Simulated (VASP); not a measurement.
# AcN (Pm-3m) in VASP: a series of runs

The runs below take AcN through single point, with PBEsol, LDA.

Everything below comes from runs of VASP 6.6.1. Logs are shortened: lines on timing, memory, paths and dates and some standing lists are left out, and cuts for length are marked.

## Step 1: The cell of the first run

Symmetry: Pm-3m, No. 221, cubic system. Conventional cell: a = 3.301 Å, b = 3.301 Å, c = 3.301 Å, α = 90.00°, β = 90.00°, γ = 90.00°. Ac (site symmetry m-3m) has 8 N at 2.86 Å and 6 Ac at 3.30 Å within 3.8 Å. N (site symmetry m-3m) has 8 Ac at 2.86 Å and 6 N at 3.30 Å within 3.8 Å.

## Step 2: Single point, PBEsol

Input file INCAR:

```
ALGO     = Normal         # electronic algorithm
EDIFF    = 1E-6           # SCF threshold, eV
ENCUT    = 600            # plane-wave cutoff, eV
GGA      = PS             # functional
GGA_COMPAT= F            
ISIF     = 2              # what is computed and relaxed
ISMEAR   = 0              # smearing method
LASPH    = T              # aspherical terms in the spheres
LCHARG   = T              # write CHGCAR
LELF     = T              # ELF
LMAXMIX  = 6              # l up to which the mixer works
LREAL    = F              # projectors in reciprocal space
LVHAR    = T            
LWAVE    = F              # write WAVECAR
NBANDS   = 15             # bands
NELM     = 200            # most SCF steps
PREC     = Accurate       # precision mode
SIGMA    = 0.05           # smearing width, eV
```

Input file KPOINTS:

```
k-points
0
Gamma
  10 10 10
```

Input file POSCAR:

```
AcN
1.0
    3.3014491029      0.0000000000      0.0000000000
    0.0000000000      3.3014491029      0.0000000000
    0.0000000000      0.0000000000      3.3014491029
Ac N
1 1
Direct
    0.0000000000      0.0000000000      0.0000000000
    0.5000000000      0.5000000000      0.5000000000
```

Potentials or basis: VASP PAW PBE potentials, release 64 (Ac, N).

Started as:

```console
$ cat potpaw_PBE.64/Ac/POTCAR potpaw_PBE.64/N/POTCAR > POTCAR
$ mpirun -np 1 vasp_std > vasp.out
```

OUTCAR:

```text
EDIFF = 1E-6
   ENCUT = 600
   GGA = PS
   ISIF = 2
   ISMEAR = 0
   LASPH = T
   LREAL = F
   NELM = 200
   PREC = Accurate

 ion  position               nearest neighbor table
   1  0.000  0.000  0.000-
   2  0.500  0.500  0.500-

  LATTYP: Found a simple cubic cell.
 ALAT       =     3.3014491029

  Lattice vectors:

 A1 = (   3.3014491029,   0.0000000000,   0.0000000000)
 A2 = (   0.0000000000,   3.3014491029,   0.0000000000)
 A3 = (   0.0000000000,   0.0000000000,   3.3014491029)

Analysis of symmetry for initial positions (statically):
=====================================================================
 Subroutine PRICEL returns:
 Original cell was already a primitive cell.

 Routine SETGRP: Setting up the symmetry group for a
 simple cubic supercell.

 Subroutine GETGRP returns: Found 48 space group operations
 (whereof 48 operations were pure point group operations)
 out of a pool of 48 trial point group operations.

The static configuration has the point symmetry O_h .

Analysis of symmetry for dynamics (positions and initial velocities):
=====================================================================
 Subroutine PRICEL returns:
 Original cell was already a primitive cell.

 Routine SETGRP: Setting up the symmetry group for a
 simple cubic supercell.

 Subroutine GETGRP returns: Found 48 space group operations
 (whereof 48 operations were pure point group operations)
 out of a pool of 48 trial point group operations.

The dynamic configuration has the point symmetry O_h .

 Subroutine INISYM returns: Found 48 space group operations
 (whereof 48 operations are pure point group operations),
 and found     1 'primitive' translations

----------------------------------------------------------------------------------------

                                     Primitive cell

  volume of cell :      35.9844

  direct lattice vectors                    reciprocal lattice vectors
     3.301449103  0.000000000  0.000000000     0.302897294  0.000000000  0.000000000
     0.000000000  3.301449103  0.000000000     0.000000000  0.302897294  0.000000000
     0.000000000  0.000000000  3.301449103     0.000000000  0.000000000  0.302897294

  length of vectors
     3.301449103  3.301449103  3.301449103     0.302897294  0.302897294  0.302897294

  position of ions in fractional coordinates (direct lattice)
     0.000000000  0.000000000  0.000000000
     0.500000000  0.500000000  0.500000000

  ion indices of the primitive-cell ions
   primitive index   ion index
                 1           1
                 2           2

----------------------------------------------------------------------------------------

 KPOINTS: k-points

Automatic generation of k-mesh.
 Grid dimensions read from file:
 generate k-points for:   10   10   10

 Generating k-lattice:

  Cartesian coordinates                     Fractional coordinates (reciprocal lattice)
     0.030289729  0.000000000  0.000000000     0.100000000  0.000000000  0.000000000
     0.000000000  0.030289729  0.000000000     0.000000000  0.100000000  0.000000000
     0.000000000  0.000000000  0.030289729     0.000000000  0.000000000  0.100000000

  Length of vectors
     0.030289729  0.030289729  0.030289729

  Shift w.r.t. Gamma in fractional coordinates (k-lattice)
     0.000000000  0.000000000  0.000000000

 Subroutine IBZKPT returns following result:
 ===========================================

 Found     56 irreducible k-points:

 Following reciprocal coordinates:
            Coordinates               Weight
  0.000000  0.000000  0.000000      1.000000
  0.100000  0.000000  0.000000      6.000000
  0.200000  0.000000  0.000000      6.000000
  0.300000  0.000000  0.000000      6.000000
  0.400000  0.000000  0.000000      6.000000
  0.500000  0.000000  0.000000      3.000000
[... 16 lines left out ...]
  0.200000  0.100000  0.100000     24.000000
  0.300000  0.100000  0.100000     24.000000
 [... further k-points ...]
   k-points           NKPTS =     56   k-points in BZ     NKDIM =     56   number of bands    NBANDS=     15
   number of dos      NEDOS =    301   number of ions     NIONS =      2
   total plane-waves  NPLWV =  21952
   dimension x,y,z NGX =    28 NGY =   28 NGZ =   28
   dimension x,y,z NGXF=    56 NGYF=   56 NGZF=   56
   ions per type =               1   1
   NGX,Y,Z   is equivalent  to a cutoff of  14.10, 14.10, 14.10 a.u.
   NGXF,Y,Z  is equivalent  to a cutoff of  28.20, 28.20, 28.20 a.u.
 SYSTEM =  unknown system
   PREC   = accura    normal or accurate (medium, high low for compatibility)
   ISTART =      0    job   : 0-new  1-cont  2-samecut
   ICHARG =      2    charge: 1-file 2-atom 10-const
   ISPIN  =      1    spin polarized calculation?
   LNONCOLLINEAR =      F non collinear calculations
   LSORBIT =      F    spin-orbit coupling
   LASPH  =      T    aspherical Exc in radial PAW
   ENCUT  =  600.0 eV  44.10 Ry    6.64 a.u.   6.59  6.59  6.59*2*pi/ulx,y,z
   NELM   =    200;   NELMIN=  2; NELMDL= -5     # of ELM steps
   EDIFF  = 0.1E-05   stopping-criterion for ELM
   LREAL  =      F    real-space projection
   EDIFFG = 0.1E-04   stopping-criterion for IOM
   NSW    =      0    number of steps for IOM
   IBRION =     -1    ionic relax: 0-MD 1-quasi-New 2-CG
   NFREE  =      0    steps in history (QN), initial steepest desc. (CG)
   ISIF   =      2    stress and relaxation
   ISYM   =      2    0-nonsym 1-usesym 2-fastsym
   POTIM  = 0.5000    time-step for ionic-motion
   TEBEG  =    0.0;   TEEND  =   0.0 temperature during run
   PSTRESS=    0.0 pullay stress
   NELECT =      16.0000    total number of electrons
   NUPDOWN=      -1.0000    fix difference up-down
   EMIN   =  10.00;   EMAX   =-10.00  energy-range for DOS
   EFERMI =   0.00;   METHOD = LEGACY
   ISMEAR =     0;   SIGMA  =   0.05  broadening in eV -4-tet -1-fermi 0-gaus
   EFERMI_NEDOS =   21; number of points for ismear=-14 and -15
   IALGO  =     38    algorithm
   IMIX   =      4    mixing-type and parameters
     AMIX     =   0.40;   BMIX     =  1.00
     AMIX_MAG =   1.60;   BMIX_MAG =  1.00
  volume/ion in A,a.u.               =      17.99       121.42
  Fermi-wavevector in a.u.,A,eV,Ry     =   1.249521  2.361252 21.242813  1.561303
  Thomas-Fermi vector in A             =   2.383558
   LORBIT       =      0    0 simple, 1 ext, 2 COOP (PROOUT), +10 PAW based schemes
   GGA     = PS    functional components
   LHFCALC =     F    Hartree Fock is set to
   AEXX    =    0.0000 exact exchange contribution
   IVDW    =     0    specifies the selected vdW correction
   LEPSILON=     F    determine dielectric tensor
   LRPA    =     F    only Hartree local field effects (RPA)
 non-spin polarized calculation
 Gauss-broadening in eV      SIGMA  =   0.05
  energy-cutoff  :      600.00
  volume of cell :       35.98
 maximum number of plane-waves:      1222
 NGX is ok and might be reduce to    28
   NGX = 13   NGY = 13   NGZ = 13

 number of electron      16.0000000 magnetization

 Free energy of the ion-electron system (eV)
  ---------------------------------------------------
  ext. energy  EPLUGINS =         0.00000000
  ---------------------------------------------------
  free energy    TOTEN  =       -14.35750250 eV

  energy without entropy =      -14.35698472  energy(sigma->0) =      -14.35724361

 E-fermi :   8.2201     XC(G=0): -11.7085

 val. band max:        8.1825657992   @ k =   0.1000   0.1000   0.0000
 cond. band min:       8.2595636109   @ k =   0.1000   0.1000   0.0000
 fundamental gap:      0.0769978118
 Fermi energy:         8.2201262329

 k-point     1 :       0.0000    0.0000    0.0000
  band No.  band energies     occupation
      1     -26.5121      2.00000
      2      -4.9738      2.00000
      3      -4.9738      2.00000
      4      -4.9738      2.00000
      5      -4.1852      2.00000
      6       7.7688      2.00000
      7       7.7688      2.00000
      8       8.3684      0.00003
      9       8.3684      0.00003
     10       8.3684      0.00003
     11      11.8799      0.00000
     12      13.9212      0.00000
     13      13.9212      0.00000
     14      13.9212      0.00000
     15      15.7641      0.00000

 k-point     2 :       0.1000    0.0000    0.0000
  band No.  band energies     occupation
      1     -26.4860      2.00000
      2      -5.7233      2.00000
      3      -4.9349      2.00000
      4      -4.9349      2.00000
      5      -3.6291      2.00000
      6       7.5737      2.00000
      7       7.8482      2.00000
      8       8.2665      0.19010
      9       8.2665      0.19010
     10       8.5028      0.00000
     11      12.5171      0.00000
     12      13.7398      0.00000
     13      13.8964      0.00000
     14      13.8964      0.00000
     15      15.6741      0.00000

 k-point     3 :       0.2000    0.0000    0.0000
  band No.  band energies     occupation
      1     -26.4165      2.00000
      2      -6.8035      2.00000
      3      -4.8310      2.00000
      4      -4.8310      2.00000
      5      -2.9981      2.00000
      6       6.5346      2.00000
      7       7.9872      2.00000
      8       7.9872      2.00000
      9       8.0766      1.99995
     10       9.7714      0.00000
     11      13.2522      0.00000
     12      13.8337      0.00000
     13      13.8900      0.00000
     14      13.8900      0.00000
     15      15.4752      0.00000

 k-point     4 :       0.3000    0.0000    0.0000
  band No.  band energies     occupation
      1     -26.3284      2.00000
      2      -7.7576      2.00000
      3      -4.6977      2.00000
      4      -4.6977      2.00000
      5      -2.4990      2.00000
      6       5.4990      2.00000
      7       7.6233      2.00000
      8       7.6233      2.00000
      9       8.4177      0.00000
     10      11.3775      0.00000
     11      12.6064      0.00000
     12      13.9925      0.00000
     13      13.9925      0.00000
     14      14.8911      0.00000
     15      15.2769      0.00000
[... 307 lines left out ...]
 k-point    22 :       0.1000    0.1000    0.1000
  band No.  band energies     occupation
      1     -26.4341      2.00000
      2      -6.0274      2.00000
      3      -5.2530      2.00000
      4      -5.2530      2.00000
      5      -2.9729      2.00000
      6       7.1656      2.00000
      7       7.8733      2.00000
      8       7.8733      2.00000
      9       8.8263      0.00000
     10       8.8263      0.00000
     11      13.2182      0.00000
     12      13.5820      0.00000
     13      13.5820      0.00000
     14      14.0865      0.00000
     15      15.3458      0.00000

 k-point    23 :       0.2000    0.1000    0.1000
  band No.  band energies     occupation
      1     -26.3651      2.00000
      2      -6.7401      2.00000
      3      -5.3722      2.00000
      4      -5.1440      2.00000
      5      -2.5961      2.00000
      6       6.4716      2.00000
      7       7.6042      2.00000
      8       7.9189      2.00000
      9       8.9307      0.00000
     10       9.9913      0.00000
     11      13.2564      0.00000
     12      13.2599      0.00000
     13      14.1330      0.00000
     14      14.2550      0.00000
     15      15.0591      0.00000

 k-point    24 :       0.3000    0.1000    0.1000
  band No.  band energies     occupation
      1     -26.2778      2.00000
      2      -7.6217      2.00000
      3      -5.2007      2.00000
      4      -5.0036      2.00000
      5      -2.3765      2.00000
      6       5.7656      2.00000
      7       7.1961      2.00000
      8       7.8318      2.00000
      9       9.1766      0.00000
     10      11.4774      0.00000
     11      12.8912      0.00000
     12      13.2491      0.00000
     13      14.1940      0.00000
     14      14.4487      0.00000
     15      15.3314      0.00000

 [... further k-points ...]

------------------------ aborting loop because EDIFF is reached ----------------------------------------

  FORCE on cell =-STRESS in cart. coord.  units (eV):
  Direction    XX          YY          ZZ          XY          YZ          ZX
  --------------------------------------------------------------------------------------
  -------------------------------------------------------------------------------------
  Total       -1.1246854     -1.1246854     -1.1246854      0.0000000     -0.0000000      0.0000000
  in kB      -50.0757916    -50.0757916    -50.0757916      0.0000000     -0.0000000      0.0000000
  external PRESSURE =     -50.0757916 kB  Pullay stress =       0.0000000 kB

 VOLUME and BASIS-vectors are now :
 -----------------------------------------------------------------------------
  energy-cutoff  :      600.00
  volume of cell :       35.98
      direct lattice vectors                 reciprocal lattice vectors
     3.301449103  0.000000000  0.000000000     0.302897294  0.000000000  0.000000000
     0.000000000  3.301449103  0.000000000     0.000000000  0.302897294  0.000000000
     0.000000000  0.000000000  3.301449103     0.000000000  0.000000000  0.302897294

 POSITION                                       TOTAL-FORCE (eV/Angst)
 -----------------------------------------------------------------------------------
      0.00000      0.00000      0.00000         0.000000      0.000000      0.000000
      1.65072      1.65072      1.65072         0.000000      0.000000      0.000000
 -----------------------------------------------------------------------------------
    total drift:                                0.000000      0.000000      0.000000

  FREE ENERGIE OF THE ION-ELECTRON SYSTEM (eV)
  ---------------------------------------------------
  free  energy   TOTEN  =       -14.3575024988 eV

  energy  without entropy=      -14.3569847245  energy(sigma->0) =      -14.35724361
```

It took 22 s on 1 thread of Intel Xeon Platinum 8488C (Sapphire Rapids), shared host; peak memory 0.2 GiB.

Results:

* Free energy: -14.3575 eV
* Pressure: -5.0 GPa
* Band gap on the k mesh: zero (bands 8 and 9 overlap by 0.29 eV)

Caveat: the cell stands under tension; the PAW data sets were made with another functional, which shifts forces and pressure a little; spin-orbit coupling is left out, which moves the levels of the heavy elements.

## Step 3: Single point, LDA

Input file INCAR:

```
  PREC = Accurate
  ENCUT = 600
  EDIFF = 1E-6
  ISMEAR = 0
  SIGMA = 0.05
  LREAL = False
  LASPH = True
  NELM = 200
  ALGO = Normal
  ISIF = 2
  LWAVE = False
  LCHARG = False
  GGA = CA
  NBANDS = 15
  GGA_COMPAT = False
  LMAXMIX = 6
```

Input file KPOINTS:

```
Automatic mesh
0
Gamma
  10 10 10
```

POSCAR is that of step 2.

Potentials or basis: VASP PAW LDA potentials, release 64 (Ac, N).

Started as:

```console
$ cat potpaw_LDA.64/Ac/POTCAR potpaw_LDA.64/N/POTCAR > POTCAR
$ mpirun -np 1 vasp_std > vasp.out
```

It took 20 s on 1 thread of Intel Xeon Platinum 8488C (Sapphire Rapids), shared host; peak memory 0.18 GiB.

The run converged. Its results:

```
Free energy            : -15.1195 eV
Pressure               : -7.6 GPa
Band gap on the k mesh : zero (bands 8 and 9 overlap by 0.31 eV)
```

Levels at points of the mesh, in eV from the Fermi level:
```csv
k point,band 5,band 6,band 7,band 8,band 9,band 10,band 11,band 12
"(0.00, 0.00, 0.00)",-12.22,-0.46,-0.46,0.15,0.15,0.15,3.75,5.56
"(0.50, 0.00, 0.00)",-10.06,-3.70,-1.01,-1.01,0.71,3.47,4.99,5.90
"(0.50, 0.50, 0.00)",-11.84,-0.90,-0.90,-0.35,1.27,2.73,5.16,5.16
"(0.50, 0.50, 0.50)",-11.18,-4.03,-4.03,-4.03,6.06,6.06,6.06,6.81
```

Caveat: the cell stands under tension; spin-orbit coupling is left out, which moves the levels of the heavy elements.

The gap in the log of VASP goes by the Fermi energy; the results here count the filled bands.